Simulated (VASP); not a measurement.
Data:

```
Al3Zr
1.0
   -2.04347     2.04347     8.82106
    2.04347    -2.04347     8.82106
    2.04347     2.04347    -8.82106
Zr Al
2 6
Direct
  0.11879   0.11879   0.00000
  0.88121   0.88121   0.00000
  0.00000   0.50000   0.50000
  0.50000   0.00000   0.50000
  0.25000   0.75000   0.50000
  0.75000   0.25000   0.50000
  0.37471   0.37471   0.00000
  0.62529   0.62529   0.00000
```

The numbers are results of LDA (Ceperley-Alder, Perdew-Zunger), VASP's LDA PAW potentials (set 64) (plane waves; VASP), not measurements. Settings: 300 eV cut-off, 7×7×7 Γ-centred mesh, Fermi-Dirac smearing of 0.10 eV, potentials Zr_sv Al.

At this cut-off the stress carries a Pulay error, which pulls relaxed volumes low.

**Question.** Give the stress tensor in GPa (positive for a compressed cell).

**Answer.** 
```
-9.59   0.00   0.00
 0.00  -9.59   0.00
 0.00   0.00  -9.06
```
The pressure is its mean diagonal, -9.41 GPa.

The structure comes from a computed database's ZrAl3 entry; how it stands against other phases isn't given here. The cell was not relaxed at this level. The k-mesh is coarse (spacing up to 0.31 per Å, 2π included), so the numbers may not be converged in it.
